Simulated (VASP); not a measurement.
Calculation: PBEsol GGA, VASP's PBE PAW potentials (set 64) (plane waves; VASP).

The input files of a VASP run:

File POSCAR:
```
MnAs
1.0
  0.0000000000   2.7411330835   2.7411330835
  2.7411330835   0.0000000000   2.7411330835
  2.7411330835   2.7411330835   0.0000000000
Mn As
1 1
Cart
  0.0000000000   0.0000000000   0.0000000000
  1.3705665417   1.3705665417   1.3705665417
```

INCAR:
```
# general
SYSTEM =MnAs
PREC   =Accurate
ENCUT  =400   # plane-wave cut-off (eV)
LREAL  =F
LASPH  =T   # aspherical one-centre terms

# electronic loop
EDIFF  =1E-7
NELM   =100   # most electronic steps
ALGO   =Normal   # blocked Davidson
LMAXMIX=4   # l cut-off of mixed one-centre charges

# smearing
ISMEAR =-5   # tetrahedra, Bloechl

# functional
GGA    =PS   # PBEsol

# spin
ISPIN  =2   # spin-polarised
MAGMOM =3.2 -0.2

# ions
ISIF   =2

# output
LWAVE  =F
LCHARG =T
LORBIT =11   # lm-projected
NEDOS  =601
```

File KPOINTS:
```
kpoints
0
gamma
 13 13 13
0 0 0
```

POTCAR, in this order: Mn_pv As (PBE.64 set). Program: vasp_std.

Q: Predict the energy per atom (σ→0), cell moment, band gap (on the k-mesh).

A: 
```yaml
energy per atom (σ→0): -7.081 eV/atom
cell_moment: 3.27 μB
band gap (on the k-mesh): none (metal, semimetal or under 0.01 eV)
```

OSZICAR:
```
...
DAV:  12    -0.141620565742E+02   -0.16399E-03   -0.19925E-03  5636   0.485E-01    0.459E-02
DAV:  13    -0.141620798964E+02   -0.23322E-04   -0.22974E-04  5824   0.105E-01    0.212E-02
DAV:  14    -0.141620793657E+02    0.53068E-06   -0.64868E-06  6321   0.215E-02    0.100E-02
DAV:  15    -0.141620793237E+02    0.42009E-07   -0.12256E-06  5726   0.744E-03    0.519E-03
DAV:  16    -0.141620799487E+02   -0.62502E-06   -0.32050E-07  5819   0.660E-03    0.148E-03
DAV:  17    -0.141620800971E+02   -0.14841E-06   -0.42200E-08  3150   0.188E-03    0.702E-04
DAV:  18    -0.141620801258E+02   -0.28613E-07   -0.14788E-08  2982   0.109E-03
   1 F= -.14162080E+02 E0= -.14162080E+02  d E =0.000000E+00  mag=     3.2656
```

The structure was generated: MnAs was put into the zinc blende type (F-43m), which need not be its known phase. It was relaxed first, which changed the volume by -22 %.
